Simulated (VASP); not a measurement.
# Band edges against the vacuum: H-terminated Ge(111), part 3 of 3

Where do the bulk band edges lie against the vacuum outside H-terminated Ge(111)?

VASP 6.6.1, plane waves and PAW; the level of theory is named at each step.

So far. Step 4 (Band edges of the bulk): The run ends at a pressure of -0.18 GPa. Step 5 (Surface relaxation): The run ended after 13 ionic steps, 0.017 eV below its first step, once the forces on the free atoms met EDIFFG = -0.03.

## 6. Potential and states of the slab

Level of this step: PBE; plane waves and PAW (Ge, H) (VASP).

A static run writes the electrostatic potential without exchange and correlation (LVHAR), which is flat in the vacuum and gives the level to count from. The dipole correction cancels the field that unlike faces would set up across the vacuum.

File INCAR:

```
SYSTEM = Ge10H
PREC = Normal
ENCUT = 320
EDIFF = 1E-06
NELM = 120
ISMEAR = 0
SIGMA = 0.03
LREAL = Auto
ALGO = Fast
GGA = PE
NBANDS = 63
LORBIT = 11
LWAVE = .FALSE.
LCHARG = .TRUE.
KPAR = 4
LASPH = .TRUE.
IDIPOL = 3
LDIPOL = .TRUE.
DIPOL = 0.5 0.5 0.5
LVHAR = .TRUE.
LVACPOTAV = .TRUE.
NEDOS = 1500
```

File POSCAR:

```
Ge10H
1.0
    4.0923085305      0.0000000000      0.0000000000
    2.0461542652      3.5440431475      0.0000000000
    0.0000000000      0.0000000000     50.0275422898
Ge H
20 2
Direct
    0.6666666700      0.6666666700      0.1918887819
    0.0000000000      0.0000000000      0.2077278234
    0.0000000000      0.0000000000      0.2576261841
    0.3333333300      0.3333333300      0.2743650128
    0.3333333300      0.3333333300      0.3244967647
    0.6666666700      0.6666666700      0.3413040876
    0.6666666700      0.6666666700      0.3914672684
    0.0000000000      0.0000000000      0.4081977302
    0.0000000000      0.0000000000      0.4582508991
    0.3333333300      0.3333333300      0.4749742916
    0.3333333300      0.3333333300      0.5250257084
    0.6666666700      0.6666666700      0.5417491009
    0.6666666700      0.6666666700      0.5918022698
    0.0000000000      0.0000000000      0.6085327316
    0.0000000000      0.0000000000      0.6586959124
    0.3333333300      0.3333333300      0.6755032353
    0.3333333300      0.3333333300      0.7256349872
    0.6666666700      0.6666666700      0.7423738159
    0.6666666700      0.6666666700      0.7922721766
    0.0000000000      0.0000000000      0.8081112181
    0.6666666700      0.6666666700      0.1604696538
    0.0000000000      0.0000000000      0.8395303462
```

File KPOINTS:

```
Automatic mesh
0
Gamma
9 9 1
0 0 0
```

File KPOINTS_OPT:

```
Line mode
14
Line-mode
Reciprocal
  0.00000000   0.00000000   0.00000000 GAMMA
  0.00000000  -0.50000000   0.00000000 M

  0.00000000  -0.50000000   0.00000000 M
  0.33333333  -0.33333333   0.00000000 K

  0.33333333  -0.33333333   0.00000000 K
  0.00000000   0.00000000   0.00000000 GAMMA
```

PAW data sets: Ge and H (PBE family, release 64).

On the command line:

```sh
$ mpirun -np 4 vasp_std
```

What it wrote:

```text
[banner, memory and clock lines left out]
running    4 mpi-ranks, on    1 nodes
 distrk:  each k-point on    1 cores,    4 groups
 distr:  one band on    1 cores,    1 groups

 POSCAR found type information on POSCAR GeH
 POSCAR found :  2 types and      22 ions
 LDA part: xc-table for (Slater+PW92), standard interpolation
 [... a notice as in an earlier step ...]

 POSCAR, INCAR and KPOINTS ok, starting setup
 FFT: planning ... GRIDC
 FFT: planning ... GRID_SOFT
 FFT: planning ... GRID
 WAVECAR not read
 entering main loop
       N       E                     dE             d eps       ncg     rms          rms(c)
DAV:   1     0.288989376372E+03    0.28899E+03   -0.21374E+04  1512   0.685E+02
DAV:   2    -0.644083272621E+02   -0.35340E+03   -0.33656E+03  1997   0.144E+02
DAV:   3    -0.961543649081E+02   -0.31746E+02   -0.31083E+02  1880   0.447E+01
DAV:   4    -0.971628192615E+02   -0.10085E+01   -0.10007E+01  2056   0.832E+00
DAV:   5    -0.971894623958E+02   -0.26643E-01   -0.26608E-01  1930   0.129E+00    0.978E+00
RMM:   6    -0.964252049888E+02    0.76426E+00   -0.39068E-01  1630   0.153E+00    0.589E+00
RMM:   7    -0.960574970876E+02    0.36771E+00   -0.10449E+00  1729   0.268E+00    0.660E-01
RMM:   8    -0.960600753344E+02   -0.25782E-02   -0.77179E-02  1873   0.889E-01    0.449E-01
RMM:   9    -0.960509483445E+02    0.91270E-02   -0.30140E-02  1883   0.441E-01    0.167E-01
RMM:  10    -0.960503671432E+02    0.58120E-03   -0.54560E-03  1968   0.190E-01    0.943E-02
RMM:  11    -0.960503630072E+02    0.41360E-05   -0.21166E-03  1814   0.119E-01    0.309E-02
RMM:  12    -0.960504316598E+02   -0.68653E-04   -0.64816E-04  1966   0.598E-02    0.226E-02
RMM:  13    -0.960507668752E+02   -0.33522E-03   -0.26039E-04  1941   0.364E-02    0.119E-02
RMM:  14    -0.960509716952E+02   -0.20482E-03   -0.97046E-05  1938   0.204E-02    0.776E-03
RMM:  15    -0.960512868772E+02   -0.31518E-03   -0.78835E-05  1872   0.161E-02    0.339E-03
RMM:  16    -0.960513605308E+02   -0.73654E-04   -0.11178E-05  1699   0.733E-03    0.208E-03
RMM:  17    -0.960514342293E+02   -0.73699E-04   -0.57171E-06  1566   0.455E-03    0.113E-03
RMM:  18    -0.960514547553E+02   -0.20526E-04   -0.14531E-06  1410   0.237E-03    0.667E-04
RMM:  19    -0.960514643674E+02   -0.96121E-05   -0.90568E-07  1330   0.160E-03    0.406E-04
RMM:  20    -0.960514715282E+02   -0.71609E-05   -0.26043E-07  1002   0.102E-03    0.268E-04
RMM:  21    -0.960514748491E+02   -0.33209E-05   -0.85853E-08   790   0.750E-04    0.207E-04
RMM:  22    -0.960514788149E+02   -0.39658E-05   -0.14833E-07   889   0.778E-04    0.161E-04
RMM:  23    -0.960514792756E+02   -0.46066E-06   -0.21936E-08   581   0.601E-04
|                                                                             |
|           W    W    AA    RRRRR   N    N  II  N    N   GGGG   !!!           |
|           W    W   A  A   R    R  NN   N  II  NN   N  G    G  !!!           |
|           W    W  A    A  R    R  N N  N  II  N N  N  G       !!!           |
|           W WW W  AAAAAA  RRRRR   N  N N  II  N  N N  G  GGG   !            |
|           WW  WW  A    A  R   R   N   NN  II  N   NN  G    G                |
|           W    W  A    A  R    R  N    N  II  N    N   GGGG   !!!           |
|                                                                             |
|     Did not find any points to average over, which means that no vacuum     |
|     field-free region was found. Please increase the size of  your cell     |
|     in the dimension of the dipole correction to obtain accurate            |
|     workfunction values.                                                    |
|                                                                             |

   1 F= -.96051479E+02 E0= -.96051259E+02  d E =-.440995E-03
 Start KPOINTS_OPT (optional k-point list driver)
k-point batch [1-12\42]
       N       E                     dE             ncg
DAV:   1     0.400384778224E+03   -0.73065E+04     1512
DAV:   2    -0.373671075978E+04   -0.41371E+04     1942
DAV:   3    -0.416083634677E+04   -0.42413E+03     1904
DAV:   4    -0.417750180854E+04   -0.16665E+02     2072
DAV:   5    -0.417793385086E+04   -0.43204E+00     1914
DAV:   6    -0.417795147954E+04   -0.17629E-01     2184
DAV:   7    -0.417795190897E+04   -0.42943E-03     1906
DAV:   8    -0.417795193327E+04   -0.24302E-04     2048
DAV:   9    -0.417795193400E+04   -0.72805E-06     1402
[...]
k-point batch [37-42\42]
       N       E                     dE             ncg
DAV:   1     0.897305562797E+04   -0.64642E+03      804
DAV:   2     0.686003211086E+04   -0.21130E+04      957
DAV:   3     0.663917717473E+04   -0.22085E+03      992
DAV:   4     0.662872301331E+04   -0.10454E+02     1128
DAV:   5     0.662846127613E+04   -0.26174E+00     1000
DAV:   6     0.662845340310E+04   -0.78730E-02     1121
DAV:   7     0.662845324240E+04   -0.16069E-03     1000
DAV:   8     0.662845323428E+04   -0.81245E-05     1025
DAV:   9     0.662845323405E+04   -0.22776E-06      736
```

The job ended after 6.5 min (4 MPI ranks of AMD EPYC 7R43, shared host; peak memory 1.9 GiB).

OUTCAR, selected parts (step 6):

```text
   NELECT =      82.0000    total number of electrons

 E-fermi :   0.7126

 k-point     1 :       0.0000    0.0000    0.0000
  band No.  band energies     occupation
    ...
     38       0.5913      2.00000
     39       0.6093      2.00000
     40       0.6093      2.00000
     41       0.7131      0.98202
     42       0.7131      0.98199
     43       0.7571      0.03599
     44       0.8212      0.00000
     45       0.8920      0.00000
     46       1.0002      0.00000
     47       1.1217      0.00000
    ...

  Total       -0.8280387     -0.8280387     -1.2533450      0.0000000      0.0000000      0.0000000
  in kB       -1.8284566     -1.8284566     -2.7676086      0.0000000      0.0000000      0.0000000
  external PRESSURE =      -2.1415073 kB  Pullay stress =       0.0000000 kB

 POSITION                                       TOTAL-FORCE (eV/Angst)
 -----------------------------------------------------------------------------------
      4.09231      2.36270      9.59972         0.000000     -0.000000      0.025466
      0.00000      0.00000     10.39211        -0.000000     -0.000000     -0.006861
      0.00000      0.00000     12.88840        -0.000000      0.000000      0.007341
      2.04615      1.18135     13.72581         0.000000      0.000000      0.019059
      2.04615      1.18135     16.23378        -0.000000      0.000000      0.018190
      4.09231      2.36270     17.07460        -0.000000      0.000000     -0.001310
      4.09231      2.36270     19.58415         0.000000      0.000000     -0.007108
      0.00000      0.00000     20.42113        -0.000000     -0.000000     -0.006042
      0.00000      0.00000     22.92517        -0.000000     -0.000000     -0.003302
      2.04615      1.18135     23.76180         0.000000     -0.000000     -0.003799
      2.04615      1.18135     26.26575        -0.000000     -0.000000      0.003799
      4.09231      2.36270     27.10238        -0.000000      0.000000      0.003302
      4.09231      2.36270     29.60641         0.000000      0.000000      0.006042
      0.00000      0.00000     30.44340        -0.000000     -0.000000      0.007108
      0.00000      0.00000     32.95294         0.000000     -0.000000      0.001310
      2.04615      1.18135     33.79377         0.000000     -0.000000     -0.018190
      2.04615      1.18135     36.30174        -0.000000     -0.000000     -0.019059
      4.09231      2.36270     37.13914         0.000000     -0.000000     -0.007341
      4.09231      2.36270     39.63543         0.000000      0.000000      0.006861
      0.00000      0.00000     40.42782        -0.000000     -0.000000     -0.025466
      4.09231      2.36270      8.02790        -0.000000     -0.000000      0.000632
      0.00000      0.00000     41.99964        -0.000000      0.000000     -0.000632
 -----------------------------------------------------------------------------------
    total drift:                               -0.000003     -0.000002     -0.000006

  FREE ENERGIE OF THE ION-ELECTRON SYSTEM (eV)
  ---------------------------------------------------
  free  energy   TOTEN  =       -96.0514792756 eV

  energy  without entropy=      -96.0510382807  energy(sigma->0) =      -96.05125878

 vacuum level on the upper side and lower side of the slab         5.069         5.069

[... 9 parts as in an earlier step ...]

[... 9 further parts left out ...]
```

Numbers from this step:

```
electronic cycles                          : 23
Fermi energy                               : 0.7126 eV
vacuum levels                              : 5.069, 5.069 eV
work functions of the upper and lower face : 4.356, 4.356 eV
```

Electronic bands along the path, in eV, zero at the Fermi level; # counts the bands kept:

| point | #29 | #30 | #31 | #32 | #33 | #34 | #35 | #36 |
| --- | --- | --- | --- | --- | --- | --- | --- | --- |
| Γ | -0.12 | -0.10 | -0.10 | 0.00 | 0.00 | 0.04 | 0.11 | 0.18 |
| 0.46 of the way | -0.97 | -0.85 | -0.78 | -0.67 | 0.74 | 1.18 | 1.25 | 1.42 |
| M | -1.61 | -1.47 | -1.42 | -1.31 | 0.24 | 0.73 | 0.87 | 0.91 |
| 0.54 of the way | -2.12 | -1.88 | -1.72 | -1.70 | 1.19 | 1.60 | 1.60 | 1.66 |
| K | -2.33 | -2.18 | -2.18 | -2.18 | 1.59 | 1.60 | 1.60 | 1.96 |
| 0.46 of the way | -1.90 | -1.56 | -1.15 | -0.84 | 1.77 | 1.78 | 1.84 | 1.96 |
| Γ | -0.12 | -0.10 | -0.10 | 0.00 | 0.00 | 0.04 | 0.11 | 0.18 |

Of the projections kept (Ge, H), the largest for each band there; the rest of the weight can lie on other orbitals:

| point | #29 | #30 | #31 | #32 | #33 | #34 | #35 | #36 |
| --- | --- | --- | --- | --- | --- | --- | --- | --- |
| Γ | Ge 0.97 | Ge 1.00 | Ge 1.00 | Ge 1.00 | Ge 1.00 | Ge 1.00 | Ge 1.00 | Ge 1.00 |
| M | Ge 1.00 | Ge 0.98 | Ge 1.00 | Ge 1.00 | Ge 0.99 | Ge 0.98 | Ge 1.00 | Ge 1.00 |
| K | Ge 1.00 | Ge 1.00 | Ge 1.00 | Ge 1.00 | Ge 1.00 | Ge 1.00 | Ge 1.00 | Ge 1.00 |
| Γ | Ge 0.97 | Ge 1.00 | Ge 1.00 | Ge 1.00 | Ge 1.00 | Ge 1.00 | Ge 1.00 | Ge 1.00 |

The planar average of the electrostatic potential oscillates, so the rows of the table below give means over windows of 3.35 Å about each position, cut where the curve ends. Its maxima inside the range that stand out by 2 % of the span (Å: eV): 11.6: 2.12, 15.0: 2.17, 18.3: 2.16, 21.7: 2.13, 25.0: 2.13, 28.4: 2.13, 31.7: 2.16, 35.1: 2.17, 38.4: 2.12. Its minima: 9.9: -9.13, 13.3: -9.08, 16.6: -9.08, 20.0: -9.12, 23.3: -9.14, 26.7: -9.14, 30.0: -9.12, 33.4: -9.08, 36.7: -9.08, 40.1: -9.13.

Zero at the Fermi level. Planar average of the electrostatic potential against height; means over each step:

height (Å), planar average of the electrostatic potential (eV) and a bar from the least value:
```
     1.68       4.36 ##############################
     5.03       4.35 ##############################
     8.38       0.03 #############
    11.73      -3.26 
    15.08      -3.14 
    18.43      -3.15 
    21.78      -3.20 
    25.13      -3.20 
    28.48      -3.19 
    31.83      -3.15 
    35.18      -3.14 
    38.53      -3.27 
    41.88       0.91 ################
    45.23       4.36 ##############################
    48.58       4.36 ##############################
```

Density of states in the PAW spheres, an atom over height of the layer and energy from the Fermi level.

Ten even steps from '0' (0.001 states/eV) to '9' (0.544 states/eV), each cell a mean:
```
0000000000000000000000
0000000000000000000000
0001101111111111011000
0121222222222222221210
0344455544444455544430
0566666666666666666650
0687777666666667777860
1689767888888887679861
1557766665555666677551
1665665555665555665661
2543455555555555543452
5963333444444443333695
2421110000000000111242
0001100110000110011000
0001111111111111111000
0001111111111111111000
0111112112222112111110
0122233232222323322210
0233322333333332233320
1455555445555445555541
0365455554554555545630
0342433434334343342430
```
Columns: height of the layer (Å) from 8 to 42 (not evenly spaced); rows upwards: energy from the Fermi level (eV) from -7.9 to 0.5.

Electrostatic potential energy in the ca plane at fractional y = 0.000, with atoms of Ge and H within 0.2 Å of it. With pseudopotentials it is smooth inside the atoms' cores, unlike the true potential.

Values in eV, 6 rows by 16 columns, each cell a mean:
```
-17   2   4   4   4   4  -9 -19 -10  -1   5   5   5   5   5   5
 -3   3   3   2   2   3   0  -6   2   5   5   5   5   5   5   5
  0   1   2  -2   0   3   0   2   4   5   5   5   5   5   5   5
  0   2   2  -1   0   3   0   1   4   5   5   5   5   5   5   5
 -8   3   4   3   3   4  -1 -12   0   4   5   5   5   5   5   5
-17   2   4   4   4   4 -11 -14 -14  -4   5   5   5   5   5   5
```
Columns run along c (16.0 Å, from fractional 0.66 to 0.98 of the cell; values clipped at the 3rd and 97th percentile), rows up along a (4.1 Å). Atoms in or near the plane, at fractional coordinates: Ge at (0.81, 0.00), H at (0.84, 0.00).

Valence density in the ca plane at fractional y = 0.000, with atoms of Ge and H within 0.2 Å of it. It is the smooth field of the valence electrons, not physical close to the nuclei.

Ten steps, logarithmic in the rise over the least value, from '0' (-0.1 e/Å³) to '9' (1.3 e/Å³), each cell a mean:
```
57754444444444445676568898644333333333333333
77654444445444445677777776544333333333333333
77655445555554445667766554443333333333333333
66655555666665555666655444433333333333333333
66655556677765555666654443333333333333333333
66665556777766555666554443333333333333333333
66655555677665555666655444333333333333333333
76655445566655455667665544443333333333333333
77655444555544445677776665443333333333333333
67654444444444445677677887544333333333333333
47754444444444445676058999644333333333333333
```
Columns run along c (16.0 Å, from fractional 0.66 to 0.98 of the cell), rows up along a (4.1 Å). Atoms in or near the plane, at fractional coordinates: Ge at (0.81, 0.00), H at (0.84, 0.00).

The map of layer states is cut here 0.5 eV above the Fermi level, so it leaves out the states above that.

The vacuum level lies 4.36 eV above the Fermi level at the upper face; both faces agree, as the slab has next to no dipole.

The program found no field-free point at its default tolerance, but its printed level agrees with the flat part of the planar average.

On this mesh the fine structure of the density of states is sampling noise, and high empty states may be cut by the number of bands.

## 7. Lining up bulk and slab

This step: band edges against the vacuum, PBE; plane waves and PAW (VASP 6.6.1).

No new run; the numbers come from the runs before.

Numbers from this step:

```
ionisation energy : 4.353 eV
offset spread     : 7.00e-4 eV
bulk gap          : 0 eV
slab gap          : 0 eV
```

The averaged core potentials of the four middle atoms lie -2.469 eV from those of the bulk run. The Fermi level of the gapless bulk (3.186 eV), moved by that offset, is taken from the upper vacuum level (5.069 eV).

## 8. Results

```yaml
ionisation_energy: 4.35 eV
```

**Reading.** The bulk Fermi level lies 4.35 eV below the vacuum of H-terminated Ge(111); the bulk gap is closed at this level, so no affinity is given. The offsets of the four middle atoms spread by 0.00 eV; a shift common to all four would not show in it. One thickness was run. Semilocal band edges put the valence top too high and the gap too small. Spin-orbit coupling, left out here, would raise the valence top further.

[Lines on the potential files, build, host, timing and source positions are cut from VASP's logs without a mark.]

[Logs are printed without paths, hosts, clocks, repeated set-up lines and the standing remarks that a program may print on its own settings, such as how far it seeks lower states.]

[Hosts, paths, dates, database ids (printed as entryN), source tags and the programs' standing remarks are cut or masked in the printed files.]

[Runs that stopped without an error message from VASP are left out.]

[In band tables of VASP the shares of atoms and orbitals are scaled to a sum of 1 inside the atoms' spheres.]
